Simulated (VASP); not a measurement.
# Driving VASP from ASE on YSi, part 2 of 3

Do ASE scripts that read YSi from different structure formats give one answer, and do several routes find one equilibrium volume? All runs use LDA. Left out of this account: 1 further run (fields: a reference on another mesh). The start is a computed cell from the Materials Project.

VASP 6.6.1; LDA; plane waves and PAW (Y_sv, Si).

So far. Step 2 (Self-consistent run (LDA, through ASE)): The pressure is -4.84 GPa and the largest force 0.066 eV/Å, so the cell is not at a minimum at these settings. Step 3 (A single point (LDA, through ASE)): The energy lies +9.58 meV an atom from the first script, since this cell and mesh sample the zone at other points.

## 4. Relaxing cell and atoms (LDA, through ASE)

System of this step: YSi. It takes space group Cmcm (No. 63, orthorhombic). The conventional cell has a = 4.287 Å, b = 10.568 Å, c = 3.834 Å, α = 90.00°, β = 90.00°, γ = 90.00°. Nearest to Y lie 7 Si at 2.96 to 3.13 Å. Nearest to Si lie 2 Si at 2.49 Å and 7 Y at 2.96 to 3.13 Å. Farther neighbours are not listed.

The start need not lie at this functional's minimum. ISIF = 3 frees volume, shape and positions, and EDIFFG sets the threshold on forces and stress at which the search stops.

run.py

```python
import numpy as np
from ase.calculators.vasp import Vasp
from ase import Atoms

atoms = Atoms(['Y', 'Y', 'Si', 'Si'],
              cell=[[2.14329902, -5.28377383, 0.0], [2.14329902, 5.28377383, 0.0], [0.0, 0.0, 3.83365494]],
              scaled_positions=[[0.14062782, 0.85937218, 0.25], [0.85937218, 0.14062782, 0.75], [0.42447612, 0.57552388, 0.25], [0.57552388, 0.42447612, 0.75]],
              pbc=True)

calc = Vasp(
    xc='lda',
    pp='LDA',
    prec='Accurate',
    encut=400,
    ediff=1e-06,
    nelm=100,
    ismear=-1,
    sigma=0.05,
    lreal=False,
    algo='Normal',
    nbands=21,
    lasph=True,
    lorbit=11,
    lwave=False,
    lcharg=False,
    kpar=4,
    ibrion=2,
    nsw=60,
    isif=3,
    ediffg=-0.01,
    pp_version='64',
    setups={'Y': '_sv', 'Si': ''},
    kpts=(8, 8, 8),
    gamma=True,
    txt='vasp.out',
)
atoms.calc = calc

print("energy (eV):", round(atoms.get_potential_energy(), 6))
print("Fermi level (eV):", round(calc.get_fermi_level(), 4))
print("forces (eV/A):")
print(np.round(atoms.get_forces(), 4))
print("stress (GPa, Voigt, tension positive):", np.round(atoms.get_stress() * 160.21766, 3))
print("cell (A, degrees):", np.round(atoms.cell.cellpar(), 4))
print("volume (A^3):", round(atoms.get_volume(), 4))
print("positions:")
print(np.round(atoms.get_scaled_positions(), 5))
```

Potentials, in the order of the species: Y_sv and Si (LDA family, release 64).

On the command line:

```
$ export ASE_VASP_COMMAND="mpirun -np 4 vasp_std"
$ python run.py
```

What it wrote:

```text
energy (eV): -29.566216
Fermi level (eV): 5.7801
forces (eV/A):
[[ 0.      0.0026 -0.    ]
 [ 0.     -0.0026  0.    ]
 [ 0.      0.0028 -0.    ]
 [ 0.     -0.0028  0.    ]]
stress (GPa, Voigt, tension positive): [-0.01  -0.012 -0.005  0.    -0.    -0.   ]
cell (A, degrees): [  5.6002   5.6002   3.7746  90.      90.     135.9452]
volume (A^3): 82.3146
positions:
[[0.14065 0.85935 0.25   ]
 [0.85935 0.14065 0.75   ]
 [0.42393 0.57607 0.25   ]
 [0.57607 0.42393 0.75   ]]
```

It took 3.9 min on 4 MPI ranks of AMD EPYC 7R43, shared host; peak memory 1 GiB; 15 min of CPU time.

The INCAR that ASE wrote:

```
ENCUT = 400.000000
SIGMA = 0.050000
EDIFF = 1.00e-06
EDIFFG = -1.00e-02
ALGO = Normal
PREC = Accurate
IBRION = 2
ISIF = 3
ISMEAR = -1
KPAR = 4
LORBIT = 11
NBANDS = 21
NELM = 100
NSW = 60
LASPH = .TRUE.
LCHARG = .FALSE.
LWAVE = .FALSE.
LREAL = .FALSE.
```

ASE turned this into the KPOINTS:

```
KPOINTS created by Atomic Simulation Environment
0
Gamma
8 8 8
0 0 0
```

VASP's own log, vasp.out:

```text
[... set-up lines as in an earlier step ...]
 entering main loop
       N       E                     dE             d eps       ncg     rms          rms(c)
DAV:   1     0.102780638329E+03    0.10278E+03   -0.12595E+04  4418   0.110E+03
DAV:   2    -0.211845653363E+02   -0.12397E+03   -0.11936E+03  5177   0.258E+02
DAV:   3    -0.305940670841E+02   -0.94095E+01   -0.92869E+01  7788   0.458E+01
DAV:   4    -0.309356593822E+02   -0.34159E+00   -0.34053E+00  5718   0.905E+00
DAV:   5    -0.309473142769E+02   -0.11655E-01   -0.11653E-01  6666   0.147E+00    0.400E+01
DAV:   6    -0.296234894698E+02    0.13238E+01   -0.33680E+00  5058   0.777E+00    0.283E+01
DAV:   7    -0.295546373863E+02    0.68852E-01   -0.20022E+00  6885   0.625E+00    0.518E+00
DAV:   8    -0.295032556541E+02    0.51382E-01   -0.42833E-01  5074   0.303E+00    0.111E+00
DAV:   9    -0.295026670352E+02    0.58862E-03   -0.22764E-02  6391   0.887E-01    0.287E-01
DAV:  10    -0.295025761577E+02    0.90878E-04   -0.11915E-03  6267   0.226E-01    0.776E-02
DAV:  11    -0.295025626109E+02    0.13547E-04   -0.55581E-05  6590   0.478E-02    0.290E-02
DAV:  12    -0.295025620851E+02    0.52580E-06   -0.71329E-06  5334   0.150E-02
   1 F= -.29502562E+02 E0= -.29493827E+02  d E =-.295026E+02
 curvature:   0.00 expect dE= 0.000E+00 dE for cont linesearch  0.000E+00
 trial: gam= 0.00000 g(F)=  0.595E-03 g(S)=  0.250E+00 ort = 0.000E+00 (trialstep = 0.100E+01)
 search vector abs. value=  0.250E+00
 bond charge predicted
       N       E                     dE             d eps       ncg     rms          rms(c)
DAV:   1    -0.308856838547E+02   -0.13831E+01   -0.31743E+01  5846   0.356E+01    0.113E+01
DAV:   2    -0.298076353168E+02    0.10780E+01   -0.32425E+00  4966   0.118E+01    0.462E+00
DAV:   3    -0.294466121970E+02    0.36102E+00   -0.23204E+00  6842   0.780E+00    0.401E+00
DAV:   4    -0.294792768841E+02   -0.32665E-01   -0.23450E-01  5924   0.201E+00    0.376E+00
DAV:   5    -0.295159897026E+02   -0.36713E-01   -0.58806E-02  7027   0.986E-01    0.985E-01
DAV:   6    -0.295204631136E+02   -0.44734E-02   -0.72117E-03  5375   0.568E-01    0.395E-01
DAV:   7    -0.295229112597E+02   -0.24481E-02   -0.34390E-03  7538   0.199E-01    0.193E-01
DAV:   8    -0.295234914206E+02   -0.58016E-03   -0.12009E-03  7365   0.104E-01    0.256E-01
DAV:   9    -0.295234588685E+02    0.32552E-04   -0.19849E-04  5330   0.687E-02    0.583E-02
DAV:  10    -0.295234591598E+02   -0.29130E-06   -0.13603E-05  6055   0.189E-02    0.156E-02
DAV:  11    -0.295234592322E+02   -0.72422E-07   -0.44020E-07  3345   0.474E-03
   2 F= -.29523459E+02 E0= -.29515193E+02  d E =-.208971E-01
[...]
3 F= -.29574139E+02 E0= -.29565718E+02  d E =-.715767E-01
[...]
4 F= -.29574123E+02 E0= -.29565708E+02  d E =-.715610E-01
[...]
5 F= -.29574578E+02 E0= -.29566148E+02  d E =-.454898E-03
[...]
6 F= -.29574637E+02 E0= -.29566197E+02  d E =-.513414E-03
[...]
7 F= -.29574641E+02 E0= -.29566196E+02  d E =-.453180E-05
 trial-energy change:   -0.000005  1 .order   -0.000003   -0.000084    0.000077
 step:   0.5217(harm=  0.5217)  dis= 0.00007  next Energy=   -29.574658 (dE=-0.217E-04)
 bond charge predicted
       N       E                     dE             d eps       ncg     rms          rms(c)
DAV:   1    -0.295747388831E+02   -0.98831E-04   -0.21386E-03  5319   0.302E-01    0.935E-02
DAV:   2    -0.295746849970E+02    0.53886E-04   -0.31530E-04  5543   0.103E-01    0.415E-02
DAV:   3    -0.295746531767E+02    0.31820E-04   -0.15598E-04  7611   0.636E-02    0.312E-02
DAV:   4    -0.295746555935E+02   -0.24168E-05   -0.13024E-05  6595   0.170E-02    0.302E-02
DAV:   5    -0.295746583739E+02   -0.27803E-05   -0.58925E-06  6163   0.825E-03    0.796E-03
DAV:   6    -0.295746581001E+02    0.27374E-06   -0.65982E-07  2475   0.622E-03
   8 F= -.29574658E+02 E0= -.29566216E+02  d E =-.215909E-04
 curvature:  -0.26 expect dE=-0.612E-06 dE for cont linesearch -0.302E-06
 trial: gam=-0.09134 g(F)=  0.144E-05 g(S)=  0.901E-06 ort = 0.981E-05 (trialstep = 0.908E+00)
 search vector abs. value=  0.124E-05
 reached required accuracy - stopping structural energy minimisation
```

From OUTCAR (step 4):

```text
  LATTYP: Found a base centered orthorhombic cell.
 ALAT       =     4.2865980400
 B/A-ratio  =     2.4652527625
 C/A-ratio  =     0.8943350658

 Found    105 irreducible k-points:

   NELECT =      30.0000    total number of electrons

 E-fermi :   5.7801

 k-point     1 :       0.0000    0.0000    0.0000
  band No.  band energies     occupation
    ...
     10      -0.2659      2.00000
     11       3.0025      2.00000
     12       3.4472      2.00000
     13       4.1547      2.00000
     14       4.4071      2.00000
     15       6.0153      0.01794
     16       6.6192      0.00000
     17       7.5563      0.00000
     18       8.4052      0.00000
     19       8.4134      0.00000
    ...

 k-point     2 :       0.1250    0.0000    0.0000
  band No.  band energies     occupation
    ...
     10      -0.1688      2.00000
     11       2.3400      2.00000
     12       3.9735      2.00000
     13       4.0530      2.00000
     14       4.4374      2.00000
     15       6.1403      0.00149
     16       6.3741      0.00001
     17       7.1597      0.00000
     18       7.6361      0.00000
     19       8.6680      0.00000
    ...

  Total        0.0053003      0.0062903      0.0026521      0.0000000     -0.0000000      0.0000000
  in kB        0.1031662      0.1224346      0.0516198      0.0000000     -0.0000000      0.0000000
  external PRESSURE =       0.0924069 kB  Pullay stress =       0.0000000 kB

  energy-cutoff  :      400.00
  volume of cell :       82.31
      direct lattice vectors                 reciprocal lattice vectors
     2.100359626 -5.191420532  0.000000000     0.238054471 -0.096312752  0.000000000
     2.100359626  5.191420532 -0.000000000     0.238054471  0.096312752 -0.000000000
     0.000000000  0.000000000  3.774564364     0.000000000  0.000000000  0.264931235

 POSITION                                       TOTAL-FORCE (eV/Angst)
 -----------------------------------------------------------------------------------
      2.10036      3.73110      0.94364         0.000000      0.002628     -0.000000
      2.10036     -3.73110      2.83092         0.000000     -0.002628      0.000000
      2.10036      0.78982      0.94364         0.000000      0.002826     -0.000000
      2.10036     -0.78982      2.83092         0.000000     -0.002826      0.000000
 -----------------------------------------------------------------------------------
    total drift:                                0.000000      0.000000     -0.000000

  FREE ENERGIE OF THE ION-ELECTRON SYSTEM (eV)
  ---------------------------------------------------
  free  energy   TOTEN  =       -29.5746581001 eV

  energy  without entropy=      -29.5577743717  energy(sigma->0) =      -29.56621624

 reached required accuracy - stopping structural energy minimisation

 total charge
# of ion       s       p       d       f       tot
--------------------------------------------------
    1        2.196   6.411   1.138   0.030   9.775
    2        2.196   6.411   1.138   0.030   9.775
    3        0.772   0.933   0.000   0.000   1.704
    4        0.772   0.933   0.000   0.000   1.704
--------------------------------------------------
tot          5.935  14.686   2.276   0.061  22.958

[... 7 parts as in an earlier step ...]

[... 5 further parts left out ...]
```

CONTCAR:

```
Y  Si
   1.00000000000000
     2.1003596264709512   -5.1914205323772453    0.0000000000000000
     2.1003596264709512    5.1914205323772453   -0.0000000000000000
     0.0000000000000000    0.0000000000000000    3.7745643641344242
  Y               Si
     2     2
Direct
     0.1406478521991665    0.8593521478008336    0.2500000000000000
     0.8593521478008336    0.1406478521991665    0.7500000000000000
     0.4239305878931814    0.5760694121068185    0.2500000000000000
     0.5760694121068185    0.4239305878931814    0.7500000000000000
```

The run keeps the 8 symmetry operations of its start, so it cannot find a distortion of lower symmetry.

The steps of the relaxation:

```tsv
step	energy less that of the first step (eV)	largest force (eV/Å)	pressure (GPa)	volume (Å³)
1	0.0000	0.0660	-4.84	86.83
2	-0.0209	0.1233	4.83	78.84
3	-0.0716	0.0662	-0.02	82.35
4	-0.0716	0.0668	0.10	82.26
5	-0.0720	0.0249	0.09	82.25
6	-0.0721	0.0040	0.09	82.24
7	-0.0721	0.0033	-0.09	82.38
8	-0.0721	0.0028	0.01	82.31
```

```tsv
conventional cell, symmetrised	before	after	change
a (Å)	4.287	4.201	-2.0 %
b (Å)	10.568	10.383	-1.7 %
c (Å)	3.834	3.775	-1.5 %
volume (Å³/atom)	21.71	20.58	-5.2 %
```

Final coordinates:

```
Y Si
1.0
     2.10036   -5.19142    0.00000
     2.10036    5.19142    0.00000
     0.00000    0.00000    3.77456
Y Si
2 2
Direct
  0.14065 0.85935 0.25000
  0.85935 0.14065 0.75000
  0.42393 0.57607 0.25000
  0.57607 0.42393 0.75000
```

Numbers from this step:

```yaml
electrons: 30
bands: 21
irreducible_k_points: 105
free_energy_toten: -29.57 eV
energy_at_zero_smearing: -29.57 eV
fermi_energy: 5.780 eV
pressure: 0.009241 GPa
scf_cycles_over_all_ionic_steps: 62
```

It ends with a largest force of 0.003 eV/Å and a pressure of 0.01 GPa.

## 5. Energy against volume, from ASE (LDA)

An ASE loop scales the volume and fits the energies, which gives the bulk modulus from energies alone.

run.py

```python
import numpy as np
from ase.calculators.vasp import Vasp
from ase.io import read
from ase.eos import EquationOfState
from ase.units import GPa

atoms = read('YSi.cif')

calc = Vasp(
    xc='lda',
    pp='LDA',
    prec='Accurate',
    encut=400,
    ediff=1e-06,
    nelm=100,
    ismear=-1,
    sigma=0.05,
    lreal=False,
    algo='Normal',
    nbands=21,
    lasph=True,
    lorbit=11,
    lwave=False,
    lcharg=False,
    kpar=4,
    isif=2,
    pp_version='64',
    setups={'Y': '_sv', 'Si': ''},
    kpts=(8, 8, 8),
    gamma=True,
    txt='vasp.out',
)
atoms.calc = calc

cell, volumes, energies = atoms.get_cell(), [], []
for x in [0.94, 0.96, 0.98, 1.0, 1.02, 1.04, 1.06]:
    atoms.set_cell(cell * x ** (1 / 3), scale_atoms=True)
    volumes.append(atoms.get_volume())
    energies.append(atoms.get_potential_energy())
    print(f"{x:.2f}  V = {volumes[-1]:.4f} A^3  E = {energies[-1]:.6f} eV")
v0, e0, b0 = EquationOfState(volumes, energies, eos="birchmurnaghan").fit()
print(f"V0 = {v0:.4f} A^3  E0 = {e0:.6f} eV  B0 = {b0 / GPa:.2f} GPa")
```

YSi.cif

```cif
data_YSi
_cell_length_a 5.70192919
_cell_length_b 5.70192919
_cell_length_c 3.83365494
_cell_angle_alpha 90.00000000
_cell_angle_beta 90.00000000
_cell_angle_gamma 135.84131965
_space_group_name_H-M_alt 'P1'
_space_group_name_Hall 'P 1'
_space_group_IT_number 1
loop_
_space_group_symop_operation_xyz
'x,y,z'
loop_
_atom_site_label
_atom_site_type_symbol
_atom_site_symmetry_multiplicity
_atom_site_Wyckoff_symbol
_atom_site_fract_x
_atom_site_fract_y
_atom_site_fract_z
_atom_site_occupancy
Y1 Y 1 a 0.1406278200 0.8593721800 0.2500000000 1
Y2 Y 1 a 0.8593721800 0.1406278200 0.7500000000 1
Si1 Si 1 a 0.4244761200 0.5755238800 0.2500000000 1
Si2 Si 1 a 0.5755238800 0.4244761200 0.7500000000 1
```

What it wrote:

```text
0.94  V = 81.6202 A^3  E = -29.562301 eV
0.96  V = 83.3568 A^3  E = -29.560594 eV
0.98  V = 85.0934 A^3  E = -29.537015 eV
1.00  V = 86.8300 A^3  E = -29.493827 eV
1.02  V = 88.5666 A^3  E = -29.433046 eV
1.04  V = 90.3032 A^3  E = -29.356486 eV
1.06  V = 92.0398 A^3  E = -29.265787 eV
V0 = 82.3529 A^3  E0 = -29.564405 eV  B0 = 101.84 GPa
```

The job ended after 4.8 min (4 MPI ranks; peak memory 0.96 GiB).

ASE turned this into the INCAR:

```
ENCUT = 400.000000
SIGMA = 0.050000
EDIFF = 1.00e-06
ALGO = Normal
PREC = Accurate
ISIF = 2
ISMEAR = -1
KPAR = 4
LORBIT = 11
NBANDS = 21
NELM = 100
LASPH = .TRUE.
LCHARG = .FALSE.
LWAVE = .FALSE.
LREAL = .FALSE.
```

ASE turned this into the KPOINTS:

```
KPOINTS created by Atomic Simulation Environment
0
Gamma
8 8 8
0 0 0
```

vasp.out (the last of its runs):

```text
[banner, memory and clock lines left out]
running    4 mpi-ranks, on    1 nodes
 distrk:  each k-point on    1 cores,    4 groups
 distr:  one band on    1 cores,    1 groups

 POSCAR found type information on POSCAR Y Si
 POSCAR found :  2 types and       4 ions
 LDA part: xc-table for (Slater(with rela. corr.)+CA(PZ))
 , standard interpolation
 POSCAR, INCAR and KPOINTS ok, starting setup
 FFT: planning ... GRIDC
 FFT: planning ... GRID_SOFT
 FFT: planning ... GRID
 WAVECAR not read
 WARNING: random wavefunctions but no delay for mixing, default for NELMDL
 entering main loop
       N       E                     dE             d eps       ncg     rms          rms(c)
DAV:   1     0.103888433092E+03    0.10389E+03   -0.12456E+04  4418   0.109E+03
DAV:   2    -0.210312139927E+02   -0.12492E+03   -0.12029E+03  5262   0.255E+02
DAV:   3    -0.304089981890E+02   -0.93778E+01   -0.92361E+01  7773   0.455E+01
DAV:   4    -0.307802841099E+02   -0.37129E+00   -0.36998E+00  5806   0.922E+00
DAV:   5    -0.307921961300E+02   -0.11912E-01   -0.11909E-01  6669   0.152E+00    0.364E+01
DAV:   6    -0.294052796713E+02    0.13869E+01   -0.36097E+00  5114   0.776E+00    0.261E+01
DAV:   7    -0.293174404730E+02    0.87839E-01   -0.19006E+00  6789   0.601E+00    0.564E+00
DAV:   8    -0.292758668027E+02    0.41574E-01   -0.35533E-01  5152   0.275E+00    0.106E+00
DAV:   9    -0.292751190096E+02    0.74779E-03   -0.20084E-02  6457   0.830E-01    0.298E-01
DAV:  10    -0.292750533529E+02    0.65657E-04   -0.11963E-03  6456   0.228E-01    0.612E-02
DAV:  11    -0.292750405678E+02    0.12785E-04   -0.55076E-05  6157   0.434E-02    0.277E-02
DAV:  12    -0.292750398410E+02    0.72685E-06   -0.84469E-06  6060   0.154E-02
   1 F= -.29275040E+02 E0= -.29265787E+02  d E =-.185055E-01
```

From OUTCAR (step 5):

```text
   ENCUT  =  400.0 eV  29.40 Ry    5.42 a.u.   9.48  9.48  6.37*2*pi/ulx,y,z

   NELECT =      30.0000    total number of electrons

 E-fermi :   5.0363

 k-point     1 :       0.0000    0.0000    0.0000
  band No.  band energies     occupation
    ...
     10      -0.8828      2.00000
     11       2.2492      2.00000
     12       2.7314      2.00000
     13       3.3862      2.00000
     14       3.8576      2.00000
     15       5.1918      0.08542
     16       5.6817      0.00000
     17       6.6458      0.00000
     18       7.4111      0.00000
     19       7.4550      0.00000
    ...

  Total       -5.0838580     -5.2689860     -5.1236663     -0.0898848      0.0000000      0.0000000
  in kB      -88.4969140    -91.7195178    -89.1898743     -1.5646633      0.0000000      0.0000000
  external PRESSURE =     -89.8021020 kB  Pullay stress =       0.0000000 kB

 POSITION                                       TOTAL-FORCE (eV/Angst)
 -----------------------------------------------------------------------------------
     -2.76675      3.48058      0.97721        -0.127528      0.051730      0.000000
      4.40964      0.56956      2.93163         0.127528     -0.051730     -0.000000
      0.06737      2.33095      0.97721        -0.016314      0.006618      0.000000
      1.57552      1.71919      2.93163         0.016314     -0.006618     -0.000000
 -----------------------------------------------------------------------------------
    total drift:                               -0.000000      0.000000     -0.000000

  FREE ENERGIE OF THE ION-ELECTRON SYSTEM (eV)
  ---------------------------------------------------
  free  energy   TOTEN  =       -29.2750398410 eV

  energy  without entropy=      -29.2565343187  energy(sigma->0) =      -29.26578708

[... 4 parts as in an earlier step ...]

[... 12 further parts left out ...]
```

This step gave:

```yaml
bulk_modulus: 101.8 GPa
equilibrium_volume_of_the_fit: 20.59 Å³/atom
```

The fitted volume lies +0.05 % from the relaxed one.

(Part 2 of 3 ends here.)

[Lines on the potential files, build, host, timing and source positions are cut from VASP's logs without a mark.]

[Logs are printed without paths, hosts, clocks, repeated set-up lines and the standing remarks that a program may print on its own settings, such as how far it seeks lower states.]

[Hosts, paths, dates, database ids (printed as entryN), source tags and the programs' standing remarks are cut or masked in the printed files.]

[A measured line is paired with the nearest computed mode of its activity, which favours agreement.]

[In band tables of VASP the shares of atoms and orbitals are scaled to a sum of 1 inside the atoms' spheres.]
